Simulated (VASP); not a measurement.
Level of theory: PBE GGA, VASP's PBE PAW potentials (set 64) (plane waves; VASP).

A VASP calculation is set up with these files.

**INCAR**
```
SYSTEM = EuO
PREC = Accurate
ENCUT = 520
EDIFF = 1E-8
NELM = 100
ALGO = Normal
LREAL = .FALSE.
LASPH = .TRUE.
ISMEAR = 0
SIGMA = 0.01
GGA = PE
LMAXMIX = 6
LWAVE = .FALSE.
LCHARG = .FALSE.
IBRION = 8
NSW = 1
LEPSILON = .TRUE.
```

### KPOINTS
```
Automatic mesh
0
gamma
9 9 9
0 0 0
```

### POSCAR
```
EuO
1
    0.0000000000     2.4888842370     2.4888842370
    2.4888842370     0.0000000000     2.4888842370
    2.4888842370     2.4888842370     0.0000000000
Eu O
1 1
Direct
  0.0000000000   0.0000000000   0.0000000000
  0.5000000000   0.5000000000   0.5000000000
```

POTCAR, in this order: Eu_2 O (PBE.64 set). Program: vasp_std.

The run wrote:

OUTCAR:
```


 HEAD OF MICROSCOPIC STATIC DIELECTRIC TENSOR (INDEPENDENT PARTICLE, excluding Hartree and local field effects)
 ------------------------------------------------------
           4.350886    -0.000000     0.000000
          -0.000000     4.350886    -0.000000
          -0.000000    -0.000000     4.350886
 ------------------------------------------------------

 MACROSCOPIC STATIC DIELECTRIC TENSOR (including local field effects in DFT)
 ------------------------------------------------------
           4.160288    -0.000000    -0.000000
          -0.000000     4.160288     0.000000
          -0.000000     0.000000     4.160288
 ------------------------------------------------------

 PIEZOELECTRIC TENSOR (including local field effects)  for field in x, y, z        (e  Angst)
          XX          YY          ZZ          XY          YZ          ZX
  --------------------------------------------------------------------------------
  x     0.00000     0.00000     0.00000     0.00000     0.00000     0.00000
  y     0.00000     0.00000     0.00000     0.00000     0.00000     0.00000
  z     0.00000     0.00000     0.00000     0.00000     0.00000     0.00000

 PIEZOELECTRIC TENSOR (including local field effects)  for field in x, y, z        (C/m^2)
          XX          YY          ZZ          XY          YZ          ZX
  --------------------------------------------------------------------------------
  x     0.00000     0.00000     0.00000     0.00000     0.00000     0.00000
  y     0.00000     0.00000     0.00000     0.00000     0.00000     0.00000
  z     0.00000     0.00000     0.00000     0.00000     0.00000     0.00000

 BORN EFFECTIVE CHARGES (including local field effects) (in |e|, cummulative output)
 ---------------------------------------------------------------------------------
 ion    1
    1     2.67434     0.00000     0.00000
    2     0.00000     2.67434     0.00000
    3     0.00000     0.00000     2.67434
 ion    2
    1    -2.67434     0.00000     0.00000
    2     0.00000    -2.67434     0.00000
    3     0.00000     0.00000    -2.67434

   1 f  =    5.385547 THz    33.838392 2PiTHz  179.642524 cm-1    22.272824 meV

   2 f  =    5.385547 THz    33.838392 2PiTHz  179.642524 cm-1    22.272824 meV

   3 f  =    5.385547 THz    33.838392 2PiTHz  179.642524 cm-1    22.272824 meV

   4 f/i=    0.003713 THz     0.023327 2PiTHz    0.123839 cm-1     0.015354 meV

   5 f/i=    0.003713 THz     0.023327 2PiTHz    0.123839 cm-1     0.015354 meV

   6 f/i=    0.003713 THz     0.023327 2PiTHz    0.123839 cm-1     0.015354 meV

 MACROSCOPIC STATIC DIELECTRIC TENSOR IONIC CONTRIBUTION
 ------------------------------------------------------
          24.478072     0.000000     0.000000
           0.000000    24.478072     0.000000
           0.000000     0.000000    24.478072
 ------------------------------------------------------

 ELASTIC MODULI CONTR FROM IONIC RELAXATION (kBar)
 Direction    XX          YY          ZZ          XY          YZ          ZX
 --------------------------------------------------------------------------------
 XX           0.0000      0.0000      0.0000      0.0000      0.0000      0.0000
 YY           0.0000      0.0000      0.0000      0.0000      0.0000      0.0000
 ZZ           0.0000      0.0000      0.0000      0.0000      0.0000      0.0000
 XY           0.0000      0.0000      0.0000      0.0000      0.0000      0.0000
 YZ           0.0000      0.0000      0.0000      0.0000      0.0000      0.0000
 ZX           0.0000      0.0000      0.0000      0.0000      0.0000      0.0000
 --------------------------------------------------------------------------------

 PIEZOELECTRIC TENSOR IONIC CONTR  for field in x, y, z        (C/m^2)
          XX          YY          ZZ          XY          YZ          ZX
  --------------------------------------------------------------------------------
  x     0.00000     0.00000     0.00000     0.00000     0.00000     0.00000
  y     0.00000     0.00000     0.00000     0.00000     0.00000     0.00000
  z     0.00000     0.00000     0.00000     0.00000     0.00000     0.00000
```
(Selected blocks of OUTCAR.)

The 4f electrons are frozen in the core of the lanthanide potential, so 4f levels, which can set the real gap, and their magnetism are missing. The dielectric response may not be converged in the k-mesh; for small gaps it tends to come out too large.

The compound is EuO in the rock salt structure. It was relaxed first, which changed the volume by -9 %.
